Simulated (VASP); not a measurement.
Level of theory: optB88-vdW, VASP's PBE PAW potentials (set 64) (plane waves; VASP).

The input files of a VASP run:

**KPOINTS**
```
k-points along high-symmetry lines
15
Line-mode
Reciprocal
  0.000000   0.000000   0.000000 ! GAMMA
  0.500000   0.000000   0.500000 ! X

  0.500000   0.000000   0.500000 ! X
  0.625000   0.250000   0.625000 ! U

  0.375000   0.375000   0.750000 ! K
  0.000000   0.000000   0.000000 ! GAMMA

  0.000000   0.000000   0.000000 ! GAMMA
  0.500000   0.500000   0.500000 ! L

  0.500000   0.500000   0.500000 ! L
  0.500000   0.250000   0.750000 ! W

  0.500000   0.250000   0.750000 ! W
  0.500000   0.000000   0.500000 ! X
```

**POSCAR**
```
ZrN
4.596480
  0.0000000000   0.5000000039   0.5000000039
  0.5000000039   0.0000000000   0.5000000039
  0.5000000039   0.5000000039   0.0000000000
Zr N
1 1
Cartesian
  0.0000000000   0.0000000000   0.0000000000
  0.5000000039   0.5000000039   0.5000000039
```

**INCAR**
```
SYSTEM = ZrN
PREC = Accurate; ENCUT = 520; LREAL = F
LASPH = T; ICHARG = 11
EDIFF = 1E-7; NELM = 100; ALGO = Normal
LMAXMIX = 4
ISMEAR = 0; SIGMA = 0.05
GGA = BO; LUSE_VDW = T; AGGAC = 0.0
PARAM1 = 0.1833333333; PARAM2 = 0.22
LWAVE = F; LCHARG = F; LORBIT = 11
```

POTCAR, in this order: Zr_sv N (PBE.64 set). Program: vasp_std. Read from the step before: CHGCAR.

Output

**OSZICAR**
```
       N       E                     dE             d eps       ncg     rms          rms(c)
DAV:   1     0.132665677981E+03    0.13267E+03   -0.96089E+03  2168   0.140E+03
DAV:   2    -0.781284337138E+01   -0.14048E+03   -0.13409E+03  2528   0.370E+02
DAV:   3    -0.142719267893E+02   -0.64591E+01   -0.63512E+01  3280   0.714E+01
DAV:   4    -0.144648912151E+02   -0.19296E+00   -0.19282E+00  2776   0.110E+01
DAV:   5    -0.144699751635E+02   -0.50839E-02   -0.50833E-02  3060   0.150E+00
DAV:   6    -0.144700862966E+02   -0.11113E-03   -0.11113E-03  2788   0.178E-01
DAV:   7    -0.144700885098E+02   -0.22132E-05   -0.22137E-05  3100   0.176E-02
DAV:   8    -0.144700885431E+02   -0.33306E-07   -0.32587E-07  1876   0.188E-03
   1 F= -.14470089E+02 E0= -.14468142E+02  d E =-.389317E-02
```

**OUTCAR**
```
 val. band max:       11.3623119094   @ k =   0.5000   0.1786   0.6786

 cond. band min:      11.3831744432   @ k =   0.0000   0.0000   0.0000



 k-point     1 :       0.0000    0.0000    0.0000
  band No.  band energies     occupation
      1     -37.9237      2.00000
      2     -15.5493      2.00000
      3     -15.5493      2.00000
      4     -15.5493      2.00000
      5      -4.3876      2.00000
      6       9.1225      2.00000
      7       9.1225      2.00000
      8       9.1225      2.00000
      9      11.3832      0.85922
     10      11.3832      0.85922
     11      11.3832      0.85922
     12      13.3598      0.00000

 k-point     2 :       0.0357    0.0000    0.0357
  band No.  band energies     occupation
      1     -37.9215      2.00000
      2     -15.5643      2.00000
      3     -15.5536      2.00000
      4     -15.5536      2.00000
      5      -4.3539      2.00000
      6       8.8799      2.00000
      7       9.0670      2.00000
      8       9.0670      2.00000
      9      11.3246      1.86098
     10      11.4966      0.00071
     11      11.4966      0.00071
     12      13.3778      0.00000

 k-point     3 :       0.0714    0.0000    0.0714
  band No.  band energies     occupation
      1     -37.9149      2.00000
      2     -15.6078      2.00000
      3     -15.5664      2.00000
      4     -15.5664      2.00000
      5      -4.2576      2.00000
      6       8.3059      2.00000
      7       8.9316      2.00000
      8       8.9316      2.00000
      9      11.1581      2.00000
     10      11.8035      0.00000
     11      11.8035      0.00000
     12      13.4315      0.00000

 k-point     4 :       0.1071    0.0000    0.1071
  band No.  band energies     occupation
      1     -37.9044      2.00000
      2     -15.6757      2.00000
      3     -15.5871      2.00000
      4     -15.5871      2.00000
      5      -4.1122      2.00000
      6       7.6294      2.00000
      7       8.7715      2.00000
...
```

The density is held fixed in this step, so its total energy and stress have no physical meaning.

The compound is ZrN in the rock salt structure. It was relaxed first. The electron count is odd and the run is not spin-polarised, which forces a metal.
